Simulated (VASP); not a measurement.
# Sc3MoS2 (an interface model) in VASP: a series of runs, part 2 of 3

VASP 6.6.1. The steps go on from the part before.

## Step 3: Relaxation of the atoms, PBEsol+D4

INCAR

```
SYSTEM = Sc3MoS2
PREC = Accurate ; ENCUT = 520
EDIFF = 1E-6 ; ISMEAR = 1
SIGMA = 0.1 ; LREAL = .False.
LASPH = .True. ; NELM = 100
ALGO = Fast ; ISIF = 2
LWAVE = .False. ; LCHARG = .False.
LDIPOL = .True. ; IDIPOL = 3
DIPOL = 0.5 0.5 0.502 ; GGA = PS
IVDW = 13 ; IBRION = 2
NSW = 80 ; EDIFFG = -0.02
```

KPOINTS

```
Automatic mesh
0
Gamma
  12 12 1
  0 0 0
```

POSCAR

```
Sc3MoS2
1.0
    3.1251716797      0.0000000000      0.0000000000
   -1.5625858399      2.7064780658      0.0000000000
    0.0000000000      0.0000000000     25.0826816454
Sc S Mo
3 2 1
Selective dynamics
Direct
    0.3333333333      0.6666666667      0.2790770181  F F F
    0.6666666667      0.3333333333      0.3796559227  T T T
    0.3333333333      0.6666666667      0.4855145538  T T T
    0.6666666667      0.3333333333      0.5582503942  T T T
    0.6666666667      0.3333333333      0.6861538246  T T T
    0.3333333333      0.6666666667      0.6239590377  T T T
```

Potentials or basis: VASP PAW PBE potentials, release 64 (Sc_sv, S, Mo_sv).

Started as:

```sh
$ cat potpaw_PBE.64/Sc_sv/POTCAR potpaw_PBE.64/S/POTCAR potpaw_PBE.64/Mo_sv/POTCAR > POTCAR
$ mpirun -np 1 vasp_std > vasp.out
```

OUTCAR:

```text
SYSTEM = Sc3MoS2
   PREC = Accurate
   ENCUT = 520
   EDIFF = 1E-6
   ISMEAR = 1
   LREAL = .False.
   LASPH = .True.
   NELM = 100
   ISIF = 2
   GGA = PS
   IVDW = 13
   IBRION = 2
   NSW = 80
   EDIFFG = -0.02

 ion  position               nearest neighbor table
   1  0.333  0.667  0.279-   2 3.10   2 3.10   2 3.10
   2  0.667  0.333  0.380-   1 3.10   1 3.10   1 3.10   3 3.21   3 3.21   3 3.21
   3  0.333  0.667  0.486-   4 2.57   4 2.57   4 2.57   2 3.21   2 3.21   2 3.21
   4  0.667  0.333  0.558-   6 2.44   6 2.44   6 2.44   3 2.57   3 2.57   3 2.57
   5  0.667  0.333  0.686-   6 2.39   6 2.39   6 2.39
   6  0.333  0.667  0.624-   5 2.39   5 2.39   5 2.39   4 2.44   4 2.44   4 2.44

  LATTYP: Found a hexagonal cell.
 ALAT       =     3.1251716797
 C/A-ratio  =     8.0260171972

  Lattice vectors:

 A1 = (   3.1251716797,   0.0000000000,   0.0000000000)
 A2 = (  -1.5625858399,   2.7064780658,   0.0000000000)
 A3 = (   0.0000000000,   0.0000000000,  25.0826816454)

Analysis of symmetry for initial positions (statically):
=====================================================================
 Subroutine PRICEL returns:
 Original cell was already a primitive cell.

 Routine SETGRP: Setting up the symmetry group for a
 hexagonal supercell.

 Subroutine GETGRP returns: Found  6 space group operations
 (whereof  6 operations were pure point group operations)
 out of a pool of 24 trial point group operations.

The static configuration has the point symmetry C_3v.

Analysis of symmetry for dynamics (positions and initial velocities):
=====================================================================
 Subroutine PRICEL returns:
 Original cell was already a primitive cell.

 Routine SETGRP: Setting up the symmetry group for a
 hexagonal supercell.

 Subroutine GETGRP returns: Found  6 space group operations
 (whereof  6 operations were pure point group operations)
 out of a pool of 24 trial point group operations.

The dynamic configuration has the point symmetry C_3v.
[... 139 lines left out ...]
   LORBIT       =      0    0 simple, 1 ext, 2 COOP (PROOUT), +10 PAW based schemes
   GGA     = PS    functional components
   LHFCALC =     F    Hartree Fock is set to
   AEXX    =    0.0000 exact exchange contribution
   IVDW    =    13    specifies the selected vdW correction
   LEPSILON=     F    determine dielectric tensor
   LRPA    =     F    only Hartree local field effects (RPA)
 conjugate gradient relaxation of ions
 non-spin polarized calculation
 RMM-DIIS sequential band-by-band and
 Methfessel and Paxton  Order N= 1 SIGMA  =   0.10
  energy-cutoff  :      520.00
  volume of cell :      212.15
 maximum number of plane-waves:      5741
 NGX is ok and might be reduce to    24
   NGX = 11   NGY = 11   NGZ = 93

 dipolmoment           0.000000      0.000000     -0.005091 electrons x Angstroem

--------------------------------------- Ionic step        1  -------------------------------------------

 number of electron      59.0000007 magnetization

 Free energy of the ion-electron system (eV)
  ---------------------------------------------------
  ext. energy  EPLUGINS =         0.00000000
  ---------------------------------------------------
  free energy    TOTEN  =       -42.87590951 eV

  energy without entropy =      -42.86795943  energy(sigma->0) =      -42.87325949

------------------------ aborting loop because EDIFF is reached ----------------------------------------

  DFT-D4 for vdW energy calculation

  Edisp (eV):   -1.15735
[... 211 lines left out ...]
--------------------------------------- Ionic step        6  -------------------------------------------

 number of electron      59.0000008 magnetization

 dipolmoment           0.000000      0.000000      0.047131 electrons x Angstroem

 Free energy of the ion-electron system (eV)
  ---------------------------------------------------
  ext. energy  EPLUGINS =         0.00000000
  ---------------------------------------------------
  free energy    TOTEN  =       -42.87706853 eV

  energy without entropy =      -42.86892591  energy(sigma->0) =      -42.87435433

 E-fermi :   1.6649     XC(G=0):  -6.3456

 val. band max:        1.6599169945   @ k =   0.2500   0.0833   0.0000
 cond. band min:       1.6666773797   @ k =   0.1667   0.1667   0.0000
 fundamental gap:      0.0067603852
 Fermi energy:         1.6649435987

 k-point     1 :       0.0000    0.0000    0.0000
  band No.  band energies     occupation
      1     -60.3182      2.00000
      2     -47.5446      2.00000
      3     -47.2811      2.00000
      4     -47.0748      2.00000
      5     -34.5881      2.00000
      6     -34.2403      2.00000
[... 711 lines left out ...]
     34       2.2599     -0.00000
     35       2.4835     -0.00000

------------------------ aborting loop because EDIFF is reached ----------------------------------------

 vacuum level on the upper side and lower side of the slab       (xc-potential included)         0.382        -0.671

  DFT-D4 for vdW energy calculation

  Edisp (eV):   -1.15743

  FORCE on cell =-STRESS in cart. coord.  units (eV):
  Direction    XX          YY          ZZ          XY          YZ          ZX
  --------------------------------------------------------------------------------------
  -------------------------------------------------------------------------------------
  Total       2.68219     2.68219     0.02687    -0.00000     0.00000    -0.00000
  in kB      20.25575    20.25575     0.20289    -0.00000     0.00000    -0.00000
  external pressure =       13.57 kB  Pullay stress =        0.00 kB
[... 21 lines left out ...]
  FREE ENERGIE OF THE ION-ELECTRON SYSTEM (eV)
  ---------------------------------------------------
  free  energy   TOTEN  =       -44.0344946029 eV

  energy  without entropy=      -44.0263519848  energy(sigma->0) =      -44.03178040

 reached required accuracy - stopping structural energy minimisation

 vacuum level on the upper side and lower side of the slab         6.170         5.095
```

OSZICAR:

```text
N       E                     dE             d eps       ncg     rms          rms(c)
DAV:   1     0.118952163834E+04    0.11895E+04   -0.27150E+04  1426   0.156E+03
DAV:   2     0.904384197087E+02   -0.10991E+04   -0.10883E+04  1930   0.639E+02
DAV:   3    -0.349525569401E+02   -0.12539E+03   -0.12189E+03  2104   0.269E+02
[... 96 lines left out ...]
RMM:   3    -0.428770915683E+02    0.35761E-03   -0.82524E-05  1574   0.695E-02    0.262E-02
RMM:   4    -0.428770970373E+02   -0.54690E-05   -0.55317E-05  1290   0.449E-02    0.314E-02
RMM:   5    -0.428770722973E+02    0.24740E-04   -0.18358E-05  1158   0.334E-02    0.128E-02
RMM:   6    -0.428770686154E+02    0.36819E-05   -0.76801E-06  1041   0.194E-02    0.599E-03
RMM:   7    -0.428770685319E+02    0.83537E-07   -0.24576E-06   888   0.118E-02
   6 F= -.44034495E+02 E0= -.44031780E+02  d E =-.163875E-03
```

It took 9.4 min on 1 thread of Intel Xeon 6975P-C (Granite Rapids), shared host; peak memory 0.44 GiB.

Results:

- Free energy: -44.0345 eV
- Energy gained by relaxing: 0.2 meV/atom
- Ionic steps: 6
- Band gap on the k mesh: none (metal or under the smearing width)
- Dispersion energy per atom: -0.193 eV

The path:
```tsv
step	energy change (eV)	largest force (eV/Å)	pressure (GPa)
1	0.0000	0.1974	1.34
2	-0.0008	0.1263	1.42
3	-0.0011	0.0378	1.38
4	-0.0011	0.0385	1.39
5	-0.0012	0.0344	1.37
6	-0.0012	0.0323	1.36
```

Final structure:
```xyz
6
Lattice="3.1252 0.0000 0.0000 -1.5626 2.7065 0.0000 0.0000 0.0000 25.0827" Properties=species:S:1:pos:R:3 pbc="T T T"
Sc    0.0000    1.8043    7.0000
Sc    1.5626    0.9022    9.5260
Sc    0.0000    1.8043   12.1807
S     1.5626    0.9022   13.9954
S     1.5626    0.9022   17.2092
Mo    0.0000    1.8043   15.6568
```

Caveat: the PAW data sets were made with another functional, which shifts forces and pressure a little.

## Step 4: Single point, PBEsol+D4

INCAR

```
PREC = Accurate
ENCUT = 520
EDIFF = 1E-7
ISMEAR = 1
SIGMA = 0.1
LREAL = F
LASPH = T
NELM = 100
ALGO = Fast
ISIF = 2
LWAVE = F
LCHARG = T
LDIPOL = T
IDIPOL = 3
DIPOL = 0.5 0.5 0.502
GGA = PS
IVDW = 13
LELF = T
LVHAR = T
LVACPOTAV = T
NBANDS = 38
```

KPOINTS

```
regular mesh
0
Gamma
  8 8 1
```

POSCAR

```
Sc3MoS2
1.0
    3.1251716797      0.0000000000      0.0000000000
   -1.5625858399      2.7064780658      0.0000000000
    0.0000000000      0.0000000000     25.0826816454
Sc S Mo
3 2 1
Direct
    0.3333333333      0.6666666667      0.2790770181
    0.6666666667      0.3333333333      0.3796559227
    0.3333333333      0.6666666667      0.4855145538
    0.6666666667      0.3333333333      0.5582503942
    0.6666666667      0.3333333333      0.6861538246
    0.3333333333      0.6666666667      0.6239590377
```

Potentials or basis: VASP PAW PBE potentials, release 64 (Sc_sv, S, Mo_sv).

Started as:

```sh
$ cat potpaw_PBE.64/Sc_sv/POTCAR potpaw_PBE.64/S/POTCAR potpaw_PBE.64/Mo_sv/POTCAR > POTCAR
$ mpirun -np 1 vasp_std > vasp.out
```

OUTCAR:

```text
PREC = Accurate
   ENCUT = 520
   EDIFF = 1E-7
   ISMEAR = 1
   LREAL = F
   LASPH = T
   NELM = 100
   ISIF = 2
   GGA = PS
   IVDW = 13

 ion  position               nearest neighbor table
   1  0.333  0.667  0.279-   2 3.10   2 3.10   2 3.10
   2  0.667  0.333  0.380-   1 3.10   1 3.10   1 3.10   3 3.21   3 3.21   3 3.21
   3  0.333  0.667  0.486-   4 2.57   4 2.57   4 2.57   2 3.21   2 3.21   2 3.21
   4  0.667  0.333  0.558-   6 2.44   6 2.44   6 2.44   3 2.57   3 2.57   3 2.57
   5  0.667  0.333  0.686-   6 2.39   6 2.39   6 2.39
   6  0.333  0.667  0.624-   5 2.39   5 2.39   5 2.39   4 2.44   4 2.44   4 2.44

  LATTYP: Found a hexagonal cell.
 ALAT       =     3.1251716797
 C/A-ratio  =     8.0260171972
[... 608 lines left out ...]
  Total       2.56643     2.56643     0.08203    -0.00000     0.00000    -0.00000
  in kB      19.38150    19.38150     0.61947    -0.00000     0.00000    -0.00000
  external pressure =       13.13 kB  Pullay stress =        0.00 kB

 VOLUME and BASIS-vectors are now :
 -----------------------------------------------------------------------------
  energy-cutoff  :      520.00
  volume of cell :      212.15
      direct lattice vectors                 reciprocal lattice vectors
     3.125171680  0.000000000  0.000000000     0.319982421  0.184741937  0.000000000
    -1.562585840  2.706478066  0.000000000     0.000000000  0.369483874  0.000000000
     0.000000000  0.000000000 25.082681645     0.000000000  0.000000000  0.039868145

 POSITION                                       TOTAL-FORCE (eV/Angst)
 -----------------------------------------------------------------------------------
     -0.00000      1.80432      7.00000        -0.000000      0.000000     -0.035849
      1.56259      0.90216      9.52279        -0.000000      0.000000      0.043682
     -0.00000      1.80432     12.17801         0.000000      0.000000     -0.057463
      1.56259      0.90216     14.00242        -0.000000     -0.000000      0.021800
      1.56259      0.90216     17.21058        -0.000000      0.000000     -0.034684
     -0.00000      1.80432     15.65057         0.000000     -0.000000      0.062514
 -----------------------------------------------------------------------------------
    total drift:                                0.000000     -0.000000      0.000534

  FREE ENERGIE OF THE ION-ELECTRON SYSTEM (eV)
  ---------------------------------------------------
  free  energy   TOTEN  =       -44.0265235433 eV

  energy  without entropy=      -44.0230008643  energy(sigma->0) =      -44.02534932

 vacuum level on the upper side and lower side of the slab         6.275         5.280
```

stdout:

```text
POSCAR found type information on POSCAR ScS Mo
 POSCAR found :  3 types and       6 ions
 scaLAPACK will be used
 -----------------------------------------------------------------------------
|                                                                             |
[... 23 lines left out ...]
|     field-free region was found. Please increase the size of  your cell     |
|     in the dimension of the dipole correction to obtain accurate            |
|     workfunction values.                                                    |
|                                                                             |
 -----------------------------------------------------------------------------
```

Wall time 2.6 min (1 thread of Intel Xeon 6975P-C (Granite Rapids), shared host); peak memory 0.36 GiB.

What came out:

```
Free energy                     : -44.0265 eV
Largest force                   : 0.063 eV/Å
Band gap on the k mesh          : none (metal or under the smearing width)
Dispersion energy per atom      : -0.193 eV
Work function of the upper face : 4.59 eV
Work function of the lower face : 3.60 eV
```

Forces in eV/Å, atoms in the order of the input:
```
Sc   0.000  0.000 -0.036
Sc   0.000  0.000  0.044
Sc   0.000  0.000 -0.057
S    0.000  0.000  0.022
S    0.000  0.000 -0.035
Mo   0.000  0.000  0.063
```

Levels at points of the mesh, in eV from the Fermi level:
| k point | band 27 | band 28 | band 29 | band 30 | band 31 | band 32 | band 33 | band 34 |
| --- | --- | --- | --- | --- | --- | --- | --- | --- |
| (0.00, 0.00, 0.00) | -2.15 | -0.92 | 0.01 | 0.08 | 0.08 | 0.65 | 1.36 | 1.61 |
| (0.50, 0.00, 0.00) | -1.42 | -1.05 | -0.57 | -0.13 | 0.65 | 0.97 | 1.31 | 1.39 |

Caveat: the PAW data sets were made with another functional, which shifts forces and pressure a little.

(Part 2 of 3 ends here.)
